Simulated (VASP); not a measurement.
# From one sheet to two: 1T-ZrS2 monolayer, part 5 of 9

Aim: relax 1T-ZrS2 monolayer, place its levels against the vacuum, then find how two sheets stack and bind.

VASP 6.6.1, plane waves and PAW; the level of theory is named at each step.

So far. Step 6 (The slab in a field, field 0.1): Energy at zero smearing: -43.43752 eV.

### 7. With spin-orbit coupling

This step: r2SCAN with rVV10, spin-orbit coupling; plane waves and PAW (Zr_sv, S) (VASP 6.6.1).

For heavy elements spin-orbit coupling shifts the highest filled levels.

INCAR reads:

```
SYSTEM = ZrS2
PREC = Normal
ENCUT = 350
EDIFF = 1E-06
NELM = 120
ISMEAR = 0
SIGMA = 0.03
LREAL = .FALSE.
ALGO = Normal
METAGGA = R2SCAN
LUSE_VDW = .TRUE.
IVDW_NL = 2
BPARAM = 11.95
CPARAM = 0.0093
LASPH = .TRUE.
LNONCOLLINEAR = .TRUE.
MAGMOM = 0 0 0 0 0 0 0 0 0
NBANDS = 36
GGA_COMPAT = .FALSE.
LSORBIT = .TRUE.
LMAXMIX = 4
LWAVE = .FALSE.
LCHARG = .FALSE.
KPAR = 4
IDIPOL = 3
LDIPOL = .TRUE.
DIPOL = 0.5 0.5 0.5
```

POSCAR reads:

```
ZrS2
1.0
    3.6739216402      0.0000000000      0.0000000000
   -1.8369608201      3.1817094719      0.0000000000
    0.0000000000      0.0000000000     22.0000000000
Zr S
1 2
Direct
    0.0000000000      0.0000000000      0.5000000000
    0.3333333333      0.6666666667      0.4343828352
    0.6666666667      0.3333333333      0.5656171648
```

KPOINTS reads:

```
Automatic mesh
0
Gamma
9 9 1
0 0 0
```

KPOINTS_OPT reads:

```
Line mode
14
Line-mode
Reciprocal
  0.00000000   0.00000000   0.00000000 GAMMA
  0.50000000   0.00000000   0.00000000 M

  0.50000000   0.00000000   0.00000000 M
  0.33333333   0.33333333   0.00000000 K

  0.33333333   0.33333333   0.00000000 K
  0.00000000   0.00000000   0.00000000 GAMMA
```

PAW data sets: Zr_sv and S (PBE family, release 64).

Launch:

```bash
$ mpirun -np 4 vasp_ncl
```

Output:

```text
[... set-up lines as in an earlier step ...]
 entering main loop
       N       E                     dE             d eps       ncg     rms          rms(c)
Total rVV10 correction in eV:      0.6513294    24.9436340
Total rVV10 correction in eV:      0.6513294    24.9436340
Total rVV10 correction in eV:      0.6513294    24.9436340
Total rVV10 correction in eV:      0.6513294    24.9436340
DAV:   1     0.143109854012E+03    0.14311E+03   -0.85247E+03  1072   0.757E+02
DAV:   2    -0.304002131954E+02   -0.17351E+03   -0.16751E+03  1196   0.227E+02
DAV:   3    -0.518458794491E+02   -0.21446E+02   -0.21221E+02  1296   0.709E+01
DAV:   4    -0.536490163804E+02   -0.18031E+01   -0.17878E+01  1428   0.176E+01
DAV:   5    -0.537118822036E+02   -0.62866E-01   -0.62839E-01  1256   0.266E+00    0.183E+01
Total rVV10 correction in eV:      0.6598099    24.9452650
Total rVV10 correction in eV:      0.6598099    24.9452650
Total rVV10 correction in eV:      0.6598099    24.9452650
Total rVV10 correction in eV:      0.6598099    24.9452650
DAV:   6    -0.434834218012E+02    0.10228E+02   -0.63293E+00  1216   0.189E+01    0.815E+00
Total rVV10 correction in eV:      0.6641257    24.9448681
Total rVV10 correction in eV:      0.6641257    24.9448681
Total rVV10 correction in eV:      0.6641257    24.9448681
Total rVV10 correction in eV:      0.6641257    24.9448681
DAV:   7    -0.434620639129E+02    0.21358E-01   -0.61488E-01  1136   0.579E+00    0.399E+00
Total rVV10 correction in eV:      0.6664480    24.9448637
Total rVV10 correction in eV:      0.6664480    24.9448637
Total rVV10 correction in eV:      0.6664480    24.9448637
Total rVV10 correction in eV:      0.6664480    24.9448637
DAV:   8    -0.434986934390E+02   -0.36630E-01   -0.13235E-01  1256   0.225E+00    0.510E-01
Total rVV10 correction in eV:      0.6681471    24.9447841
Total rVV10 correction in eV:      0.6681471    24.9447841
Total rVV10 correction in eV:      0.6681471    24.9447841
Total rVV10 correction in eV:      0.6681471    24.9447841
DAV:   9    -0.434988698829E+02   -0.17644E-03   -0.17865E-02  1064   0.823E-01    0.622E-01
Total rVV10 correction in eV:      0.6688410    24.9448169
Total rVV10 correction in eV:      0.6688410    24.9448169
Total rVV10 correction in eV:      0.6688410    24.9448169
Total rVV10 correction in eV:      0.6688410    24.9448169
DAV:  10    -0.434997847749E+02   -0.91489E-03   -0.12225E-03  1192   0.208E-01    0.397E-01
Total rVV10 correction in eV:      0.6700334    24.9448376
Total rVV10 correction in eV:      0.6700334    24.9448376
Total rVV10 correction in eV:      0.6700334    24.9448376
Total rVV10 correction in eV:      0.6700334    24.9448376
DAV:  11    -0.435002832695E+02   -0.49849E-03   -0.68160E-04  1060   0.211E-01    0.138E-01
Total rVV10 correction in eV:      0.6705961    24.9447872
Total rVV10 correction in eV:      0.6705961    24.9447872
Total rVV10 correction in eV:      0.6705961    24.9447872
Total rVV10 correction in eV:      0.6705961    24.9447872
DAV:  12    -0.435005139175E+02   -0.23065E-03   -0.14638E-04  1172   0.750E-02    0.327E-02
Total rVV10 correction in eV:      0.6710472    24.9447176
Total rVV10 correction in eV:      0.6710472    24.9447176
Total rVV10 correction in eV:      0.6710472    24.9447176
Total rVV10 correction in eV:      0.6710472    24.9447176
DAV:  13    -0.435007823768E+02   -0.26846E-03   -0.44282E-05  1084   0.418E-02    0.208E-02
Total rVV10 correction in eV:      0.6718562    24.9444949
Total rVV10 correction in eV:      0.6718562    24.9444949
Total rVV10 correction in eV:      0.6718562    24.9444949
Total rVV10 correction in eV:      0.6718562    24.9444949
DAV:  14    -0.435015436729E+02   -0.76130E-03   -0.16647E-04  1064   0.644E-02    0.190E-02
Total rVV10 correction in eV:      0.6722758    24.9442397
Total rVV10 correction in eV:      0.6722758    24.9442397
Total rVV10 correction in eV:      0.6722758    24.9442397
Total rVV10 correction in eV:      0.6722758    24.9442397
DAV:  15    -0.435022205040E+02   -0.67683E-03   -0.11712E-04  1064   0.552E-02    0.982E-03
Total rVV10 correction in eV:      0.6723727    24.9440351
Total rVV10 correction in eV:      0.6723727    24.9440351
Total rVV10 correction in eV:      0.6723727    24.9440351
Total rVV10 correction in eV:      0.6723727    24.9440351
DAV:  16    -0.435025959402E+02   -0.37544E-03   -0.66315E-05   972   0.510E-02    0.993E-03
Total rVV10 correction in eV:      0.6723167    24.9438586
Total rVV10 correction in eV:      0.6723167    24.9438586
Total rVV10 correction in eV:      0.6723167    24.9438586
Total rVV10 correction in eV:      0.6723167    24.9438586
DAV:  17    -0.435027906359E+02   -0.19470E-03   -0.30070E-05  1068   0.483E-02    0.505E-03
Total rVV10 correction in eV:      0.6722528    24.9437370
Total rVV10 correction in eV:      0.6722528    24.9437370
Total rVV10 correction in eV:      0.6722528    24.9437370
Total rVV10 correction in eV:      0.6722528    24.9437370
DAV:  18    -0.435028758242E+02   -0.85188E-04   -0.56451E-05   932   0.594E-02    0.220E-03
Total rVV10 correction in eV:      0.6722312    24.9436956
Total rVV10 correction in eV:      0.6722312    24.9436956
Total rVV10 correction in eV:      0.6722312    24.9436956
Total rVV10 correction in eV:      0.6722312    24.9436956
DAV:  19    -0.435029024222E+02   -0.26598E-04   -0.31837E-05   860   0.397E-02    0.156E-03
Total rVV10 correction in eV:      0.6722120    24.9436623
Total rVV10 correction in eV:      0.6722120    24.9436623
Total rVV10 correction in eV:      0.6722120    24.9436623
Total rVV10 correction in eV:      0.6722120    24.9436623
DAV:  20    -0.435029192021E+02   -0.16780E-04   -0.13599E-05   864   0.358E-02    0.924E-04
Total rVV10 correction in eV:      0.6722049    24.9436510
Total rVV10 correction in eV:      0.6722049    24.9436510
Total rVV10 correction in eV:      0.6722049    24.9436510
Total rVV10 correction in eV:      0.6722049    24.9436510
DAV:  21    -0.435029226775E+02   -0.34754E-05   -0.34458E-05   816   0.516E-02    0.914E-04
Total rVV10 correction in eV:      0.6721991    24.9436454
Total rVV10 correction in eV:      0.6721991    24.9436454
Total rVV10 correction in eV:      0.6721991    24.9436454
Total rVV10 correction in eV:      0.6721991    24.9436454
DAV:  22    -0.435029289132E+02   -0.62357E-05   -0.25599E-05   808   0.479E-02    0.660E-04
Total rVV10 correction in eV:      0.6721977    24.9436468
Total rVV10 correction in eV:      0.6721977    24.9436468
Total rVV10 correction in eV:      0.6721977    24.9436468
Total rVV10 correction in eV:      0.6721977    24.9436468
DAV:  23    -0.435029336518E+02   -0.47386E-05   -0.22639E-05   784   0.448E-02    0.488E-04
[...]
Total rVV10 correction in eV:      0.6721986    24.9436614
DAV:  30    -0.435029906529E+02   -0.10590E-04   -0.21160E-04   768   0.119E-01    0.525E-03
Total rVV10 correction in eV:      0.6721990    24.9436679
Total rVV10 correction in eV:      0.6721990    24.9436679
Total rVV10 correction in eV:      0.6721990    24.9436679
Total rVV10 correction in eV:      0.6721990    24.9436679
DAV:  31    -0.435030060975E+02   -0.15445E-04   -0.28318E-04   768   0.144E-01    0.639E-03
Total rVV10 correction in eV:      0.6721995    24.9436763
Total rVV10 correction in eV:      0.6721995    24.9436763
Total rVV10 correction in eV:      0.6721995    24.9436763
Total rVV10 correction in eV:      0.6721995    24.9436763
DAV:  32    -0.435030082253E+02   -0.21277E-05   -0.24408E-04   768   0.137E-01    0.757E-03
Total rVV10 correction in eV:      0.6722001    24.9436878
Total rVV10 correction in eV:      0.6722001    24.9436878
Total rVV10 correction in eV:      0.6722001    24.9436878
Total rVV10 correction in eV:      0.6722001    24.9436878
DAV:  33    -0.435030487794E+02   -0.40554E-04   -0.13438E-04   768   0.992E-02    0.835E-03
Total rVV10 correction in eV:      0.6722003    24.9436940
Total rVV10 correction in eV:      0.6722003    24.9436940
Total rVV10 correction in eV:      0.6722003    24.9436940
Total rVV10 correction in eV:      0.6722003    24.9436940
DAV:  34    -0.435030793874E+02   -0.30608E-04   -0.74555E-05   776   0.774E-02    0.884E-03
Total rVV10 correction in eV:      0.6722005    24.9436972
Total rVV10 correction in eV:      0.6722005    24.9436972
Total rVV10 correction in eV:      0.6722005    24.9436972
Total rVV10 correction in eV:      0.6722005    24.9436972
DAV:  35    -0.435030954029E+02   -0.16016E-04   -0.45122E-05   824   0.611E-02    0.918E-03
Total rVV10 correction in eV:      0.6722007    24.9436993
Total rVV10 correction in eV:      0.6722007    24.9436993
Total rVV10 correction in eV:      0.6722007    24.9436993
Total rVV10 correction in eV:      0.6722007    24.9436993
DAV:  36    -0.435031008145E+02   -0.54116E-05   -0.28407E-05   784   0.481E-02    0.947E-03
Total rVV10 correction in eV:      0.6722007    24.9437010
Total rVV10 correction in eV:      0.6722007    24.9437010
Total rVV10 correction in eV:      0.6722007    24.9437010
Total rVV10 correction in eV:      0.6722007    24.9437010
DAV:  37    -0.435030907884E+02    0.10026E-04   -0.15409E-05   776   0.367E-02    0.959E-03
Total rVV10 correction in eV:      0.6722007    24.9437021
Total rVV10 correction in eV:      0.6722007    24.9437021
Total rVV10 correction in eV:      0.6722007    24.9437021
Total rVV10 correction in eV:      0.6722007    24.9437021
DAV:  38    -0.435030718636E+02    0.18925E-04   -0.78416E-06   776   0.262E-02    0.957E-03
Total rVV10 correction in eV:      0.6722006    24.9437021
Total rVV10 correction in eV:      0.6722006    24.9437021
Total rVV10 correction in eV:      0.6722006    24.9437021
Total rVV10 correction in eV:      0.6722006    24.9437021
DAV:  39    -0.435030567710E+02    0.15093E-04   -0.63964E-06   776   0.251E-02    0.955E-03
Total rVV10 correction in eV:      0.6722007    24.9437035
Total rVV10 correction in eV:      0.6722007    24.9437035
Total rVV10 correction in eV:      0.6722007    24.9437035
Total rVV10 correction in eV:      0.6722007    24.9437035
DAV:  40    -0.435030368885E+02    0.19882E-04   -0.80751E-06   776   0.259E-02    0.945E-03
Total rVV10 correction in eV:      0.6722007    24.9437041
Total rVV10 correction in eV:      0.6722007    24.9437041
Total rVV10 correction in eV:      0.6722007    24.9437041
Total rVV10 correction in eV:      0.6722007    24.9437041
DAV:  41    -0.435030289505E+02    0.79380E-05   -0.35392E-06   776   0.187E-02    0.942E-03
Total rVV10 correction in eV:      0.6722008    24.9437054
Total rVV10 correction in eV:      0.6722008    24.9437054
Total rVV10 correction in eV:      0.6722008    24.9437054
Total rVV10 correction in eV:      0.6722008    24.9437054
DAV:  42    -0.435030446832E+02   -0.15733E-04   -0.59098E-06   776   0.214E-02    0.950E-03
Total rVV10 correction in eV:      0.6722008    24.9437061
Total rVV10 correction in eV:      0.6722008    24.9437061
Total rVV10 correction in eV:      0.6722008    24.9437061
Total rVV10 correction in eV:      0.6722008    24.9437061
DAV:  43    -0.435030576049E+02   -0.12922E-04   -0.43457E-06   776   0.188E-02    0.960E-03
Total rVV10 correction in eV:      0.6722008    24.9437069
Total rVV10 correction in eV:      0.6722008    24.9437069
Total rVV10 correction in eV:      0.6722008    24.9437069
Total rVV10 correction in eV:      0.6722008    24.9437069
DAV:  44    -0.435030532220E+02    0.43829E-05   -0.15102E-06   744   0.135E-02    0.956E-03
Total rVV10 correction in eV:      0.6722008    24.9437075
Total rVV10 correction in eV:      0.6722008    24.9437075
Total rVV10 correction in eV:      0.6722008    24.9437075
Total rVV10 correction in eV:      0.6722008    24.9437075
DAV:  45    -0.435030513386E+02    0.18834E-05   -0.15991E-06   740   0.144E-02    0.956E-03
Total rVV10 correction in eV:      0.6722009    24.9437079
Total rVV10 correction in eV:      0.6722009    24.9437079
Total rVV10 correction in eV:      0.6722009    24.9437079
Total rVV10 correction in eV:      0.6722009    24.9437079
DAV:  46    -0.435030482477E+02    0.30909E-05   -0.12469E-06   720   0.126E-02    0.952E-03
Total rVV10 correction in eV:      0.6722009    24.9437078
Total rVV10 correction in eV:      0.6722009    24.9437078
Total rVV10 correction in eV:      0.6722009    24.9437078
Total rVV10 correction in eV:      0.6722009    24.9437078
DAV:  47    -0.435030433200E+02    0.49276E-05   -0.13895E-06   728   0.132E-02    0.948E-03
Total rVV10 correction in eV:      0.6722009    24.9437079
Total rVV10 correction in eV:      0.6722009    24.9437079
Total rVV10 correction in eV:      0.6722009    24.9437079
Total rVV10 correction in eV:      0.6722009    24.9437079
DAV:  48    -0.435030391701E+02    0.41499E-05   -0.12607E-06   720   0.129E-02    0.945E-03
Total rVV10 correction in eV:      0.6722009    24.9437080
Total rVV10 correction in eV:      0.6722009    24.9437080
Total rVV10 correction in eV:      0.6722009    24.9437080
Total rVV10 correction in eV:      0.6722009    24.9437080
DAV:  49    -0.435030392873E+02   -0.11723E-06   -0.13272E-06   728   0.132E-02
Total rVV10 correction in eV:      0.6722024    24.9436501
Total rVV10 correction in eV:      0.6722024    24.9436501
Total rVV10 correction in eV:      0.6722024    24.9436501
Total rVV10 correction in eV:      0.6722024    24.9436501
Total rVV10 correction in eV:      0.6722009    24.9437080
Total rVV10 correction in eV:      0.6722009    24.9437080
Total rVV10 correction in eV:      0.6722009    24.9437080
Total rVV10 correction in eV:      0.6722009    24.9437080
   1 F= -.43503039E+02 E0= -.43503039E+02  d E =-.371554E-43  mag=    -0.0000    -0.0000    -0.0000
 Start KPOINTS_OPT (optional k-point list driver)
k-point batch [1-12\42]
       N       E                     dE             ncg
DAV:   1    -0.290433786235E+04   -0.55835E+04     1096
DAV:   2    -0.491390247785E+04   -0.20096E+04     1184
DAV:   3    -0.517134532127E+04   -0.25744E+03     1332
DAV:   4    -0.518744827728E+04   -0.16103E+02     1312
DAV:   5    -0.518802838154E+04   -0.58010E+00     1316
DAV:   6    -0.518803685794E+04   -0.84764E-02     1200
DAV:   7    -0.518803710614E+04   -0.24820E-03     1332
DAV:   8    -0.518803711426E+04   -0.81178E-05     1180
DAV:   9    -0.518803711446E+04   -0.20477E-06      860
[...]
k-point batch [37-42\42]
       N       E                     dE             ncg
DAV:   1     0.159247846164E+04   -0.17050E+04      528
DAV:   2     0.509241783172E+03   -0.10832E+04      576
DAV:   3     0.369552336533E+03   -0.13969E+03      628
DAV:   4     0.357660667409E+03   -0.11892E+02      728
DAV:   5     0.357301235593E+03   -0.35943E+00      644
DAV:   6     0.357295514722E+03   -0.57209E-02      636
DAV:   7     0.357295333974E+03   -0.18075E-03      680
DAV:   8     0.357295329023E+03   -0.49503E-05      632
DAV:   9     0.357295328887E+03   -0.13661E-06      412
```

Run time: 20 min. Hardware: 4 MPI ranks of Intel Xeon Platinum 8259CL at 2.50GHz (Skylake/Cascade Lake), shared host; peak memory 2.7 GiB.

Parts of OUTCAR (step 7):

```text
   k-points           NKPTS =     12   k-points in BZ     NKDIM =     12   number of bands    NBANDS=     36

   NELECT =      24.0000    total number of electrons

 dipolmoment           0.000000      0.000000     -0.000000 electrons x Angstroem

 E-fermi :  -3.5217

 k-point     1 :       0.0000    0.0000    0.0000
  band No.  band energies     occupation
    ...
     20      -4.6663      1.00000
     21      -3.8906      1.00000
     22      -3.8905      1.00000
     23      -3.8088      1.00000
     24      -3.8087      1.00000
     25      -1.8315      0.00000
     26      -1.8315      0.00000
     27      -1.8273      0.00000
     28      -1.8273      0.00000
     29      -0.7990      0.00000
    ...

  Total        0.0225043      0.0225043     -0.0927221     -0.0000000      0.0000000      0.0000000
  in kB        0.1402049      0.1402049     -0.5776713     -0.0000000      0.0000000      0.0000000
  external PRESSURE =      -0.0990872 kB  Pullay stress =       0.0000000 kB

 POSITION                                       TOTAL-FORCE (eV/Angst)
 -----------------------------------------------------------------------------------
      0.00000      0.00000     11.00000        -0.000000      0.000000      0.000000
     -0.00000      2.12114      9.55642        -0.000000     -0.000000     -0.002683
      1.83696      1.06057     12.44358         0.000000      0.000000      0.002683
 -----------------------------------------------------------------------------------
    total drift:                               -0.000000      0.000000     -0.000000

  FREE ENERGIE OF THE ION-ELECTRON SYSTEM (eV)
  ---------------------------------------------------
  free  energy   TOTEN  =       -43.5030392873 eV

  energy  without entropy=      -43.5030392873  energy(sigma->0) =      -43.50303929

 vacuum level on the upper side and lower side of the slab         2.948         2.948

 Spin-Orbit-Coupling matrix elements
 Ion:    1  E_soc:     -0.1296100
 Ion:    2  E_soc:     -0.0019753
 Ion:    3  E_soc:     -0.0019753

[... 7 parts as in an earlier step ...]

[... 8 further parts left out ...]
```

This step gave:

* electronic cycles: 49
* free energy (TOTEN): -43.50 eV
* Fermi energy: -3.522 eV
* least gap on mesh and path: 1.470 eV
* least direct gap on mesh and path: 1.977 eV
* dipole moment: 0, 0, 0 e·Å

On-site spin-orbit energy by atom:

```
atom  on-site spin-orbit energy (eV)
 Zr1                          -0.130
  S2                          -0.002
  S3                          -0.002
```

The electronic bands at the labelled points (eV, zero at the valence-band top; v1 is the highest filled band, c1 the lowest empty one):

```
          point     v4     v3     v2     v1    c1    c2    c3    c4
              Γ  -0.08  -0.08   0.00   0.00  1.98  1.98  1.98  1.98
0.46 of the way  -0.84  -0.84  -0.42  -0.42  1.88  1.88  3.08  3.08
              M  -1.21  -1.21  -1.00  -1.00  1.47  1.47  3.74  3.74
0.54 of the way  -1.91  -1.90  -1.28  -1.28  2.22  2.22  3.65  3.65
              K  -1.87  -1.86  -1.60  -1.60  2.73  2.73  3.50  3.50
0.46 of the way  -1.69  -1.68  -0.57  -0.56  2.46  2.46  2.75  2.75
              Γ  -0.08  -0.08   0.00   0.00  1.98  1.98  1.98  1.98
```

The path shows an indirect gap of 1.47 eV (valence top at Γ, conduction bottom at M). The least direct gap is 1.98 eV.

(Part 5 of 9 ends here.)

[Lines on the potential files, build, host, timing and source positions are cut from VASP's logs without a mark.]

[Logs are printed without paths, hosts, clocks, repeated set-up lines and the standing remarks that a program may print on its own settings, such as how far it seeks lower states.]

[Hosts, paths, dates, database ids (printed as entryN), source tags and the programs' standing remarks are cut or masked in the printed files.]

[Runs that stopped without an error message from VASP are left out.]

[In band tables of VASP the shares of atoms and orbitals are scaled to a sum of 1 inside the atoms' spheres.]
